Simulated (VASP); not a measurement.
Level of theory: PBE GGA, VASP's PBE PAW potentials (set 64) (plane waves; VASP).

VASP ran on this input.

File POSCAR:
```
CdI2
1
    2.1652422843    -3.7503099532    -0.0000000000
    2.1652422843     3.7503099532     0.0000000000
    0.0000000000     0.0000000000     7.7297446954
Cd I
1 2
Direct
  0.0000000000   0.0000000000   0.0000000000
  0.3333330000   0.6666670000   0.2226820162
  0.6666670000   0.3333330000   0.7773179838
```

**INCAR**
```
SYSTEM = CdI2
PREC = Accurate
ENCUT = 500
EDIFF = 1E-6
NELM = 100
ALGO = Normal
LREAL = .FALSE.
LASPH = .TRUE.
ISMEAR = 0
SIGMA = 0.05
GGA = PE
LMAXMIX = 4
LWAVE = .FALSE.
LCHARG = .FALSE.
IBRION = 2
ISIF = 3
NSW = 40
EDIFFG = -0.02
```

### KPOINTS
```
Automatic mesh
0
Gamma
6 6 3
0 0 0
```

POTCAR, in this order: Cd I (PBE.64 set). Program: vasp_std.

The resulting files:

**OUTCAR**
```
 ion  position               nearest neighbor table
   1  0.000  0.000  0.000-   2 3.04   3 3.04   3 3.04   2 3.04   3 3.04   2 3.04
   2  0.333  0.667  0.223-   1 3.04   1 3.04   1 3.04
   3  0.667  0.333  0.777-   1 3.04   1 3.04   1 3.04
  LATTYP: Found a hexagonal cell.
 ALAT       =     4.3304848337
 C/A-ratio  =     1.7849605742
 Subroutine PRICEL returns:
 Original cell was already a primitive cell.
 Subroutine GETGRP returns: Found 12 space group operations
The static configuration has the point symmetry D_3d.
The dynamic configuration has the point symmetry D_3d.
 Subroutine INISYM returns: Found 12 space group operations
 Subroutine IBZKPT returns following result:
 Found     17 irreducible k-points:

 Following reciprocal coordinates:
            Coordinates               Weight
  0.000000  0.000000  0.000000      1.000000
  0.166667 -0.000000  0.000000      6.000000
  0.333333 -0.000000  0.000000      6.000000
  0.500000  0.000000  0.000000      3.000000
  0.166667  0.166667  0.000000      6.000000
  0.333333  0.166667  0.000000     12.000000
  0.333333  0.333333  0.000000      2.000000
...
```

OSZICAR:
```
       N       E                     dE             d eps       ncg     rms          rms(c)
DAV:   1     0.157347928105E+03    0.15735E+03   -0.11156E+04   578   0.124E+03
DAV:   2     0.284534946152E+01   -0.15450E+03   -0.15002E+03   723   0.269E+02
DAV:   3    -0.577112781681E+01   -0.86165E+01   -0.86056E+01   683   0.657E+01
DAV:   4    -0.591010747020E+01   -0.13898E+00   -0.13897E+00   931   0.753E+00
DAV:   5    -0.591059208304E+01   -0.48461E-03   -0.48461E-03   727   0.463E-01    0.589E+00
DAV:   6    -0.557768211668E+01    0.33291E+00   -0.72648E-01   612   0.864E+00    0.502E+00
DAV:   7    -0.554908656704E+01    0.28596E-01   -0.22927E-01   692   0.309E+00    0.214E+00
DAV:   8    -0.554891622743E+01    0.17034E-03   -0.27915E-02   663   0.197E+00    0.392E-01
DAV:   9    -0.554882941779E+01    0.86810E-04   -0.30042E-03   710   0.615E-01    0.117E-01
DAV:  10    -0.554885085695E+01   -0.21439E-04   -0.38052E-04   656   0.206E-01    0.362E-02
DAV:  11    -0.554886851784E+01   -0.17661E-04   -0.41028E-05   735   0.555E-02    0.160E-02
DAV:  12    -0.554886909671E+01   -0.57887E-06   -0.20553E-06   644   0.130E-02
   1 F= -.55488691E+01 E0= -.55488691E+01  d E =-.554887E+01
```

**OUTCAR**
```
------------------------ aborting loop because EDIFF is reached ----------------------------------------
  FORCE on cell =-STRESS in cart. coord.  units (eV):
  Direction    XX          YY          ZZ          XY          YZ          ZX
  --------------------------------------------------------------------------------------
  Total        0.0434056      0.0434056      0.0185675     -0.0000000      0.0000000      0.0000000
  in kB        0.5539718      0.5539719      0.2369710     -0.0000000      0.0000000      0.0000000
  external PRESSURE =       0.4483049 kB  Pullay stress =       0.0000000 kB
  volume of cell :      125.54
      direct lattice vectors                 reciprocal lattice vectors
     2.165242284 -3.750309953  0.000000000     0.230921040 -0.133322314  0.000000000
     2.165242284  3.750309953  0.000000000     0.230921040  0.133322314  0.000000000
     0.000000000  0.000000000  7.729744695     0.000000000  0.000000000  0.129370379
  FREE ENERGIE OF THE ION-ELECTRON SYSTEM (eV)
  ---------------------------------------------------
  free  energy   TOTEN  =        -5.5488690967 eV

  energy  without entropy=       -5.5488690967  energy(sigma->0) =       -5.54886910

 reached required accuracy - stopping structural energy minimisation
```
(Selected blocks of OUTCAR.)

### OUTCAR
```
 val. band max:        0.6512810254   @ k =   0.1667  -0.0000   0.0000

 cond. band min:       3.0949238461   @ k =   0.5000   0.0000   0.3333


 Fermi energy:         0.9103633271

 k-point     1 :       0.0000    0.0000    0.0000
  band No.  band energies     occupation
      1     -11.0942      2.00000
      2     -10.5940      2.00000
      3      -6.7770      2.00000
      4      -6.7770      2.00000
      5      -6.6666      2.00000
      6      -6.6041      2.00000
      7      -6.6041      2.00000
      8      -2.5575      2.00000
      9       0.2786      2.00000
     10       0.4033      2.00000
     11       0.4033      2.00000
     12       0.6178      2.00000
     13       0.6178      2.00000
     14       3.1386      0.00000
     15       5.2028      0.00000
     16       6.9418      0.00000
     17       6.9418      0.00000

 k-point     2 :       0.1667   -0.0000    0.0000
  band No.  band energies     occupation
      1     -10.9824      2.00000
      2     -10.5720      2.00000
      3      -6.7611      2.00000
      4      -6.7230      2.00000
      5      -6.6451      2.00000
      6      -6.6084      2.00000
      7      -6.5997      2.00000
      8      -2.5105      2.00000
      9      -0.5380      2.00000
     10      -0.0091      2.00000
     11       0.0614      2.00000
     12       0.3314      2.00000
     13       0.6513      2.00000
     14       3.7832      0.00000
     15       5.7714      0.00000
     16       6.4523      0.00000
     17       7.2787      0.00000

 k-point     3 :       0.3333   -0.0000    0.0000
  band No.  band energies     occupation
      1     -10.7327      2.00000
      2     -10.5336      2.00000
      3      -6.7446      2.00000
      4      -6.6721      2.00000
      5      -6.6021      2.00000
      6      -6.5733      2.00000
      7      -6.5433      2.00000
      8      -2.6536      2.00000
      9      -1.5433      2.00000
     10      -0.7814      2.00000
     11      -0.4074      2.00000
...
```

Without a dispersion term in the relaxation, distances and binding between the weakly bound layers, chains or molecules are unreliable, and so is what depends on them. Unless said otherwise, spin-orbit coupling is left out, though it shifts the bands of the heavy elements here.

The compound is CdI2 in the 1T layered structure. It was relaxed first, which changed the volume by +18 %.
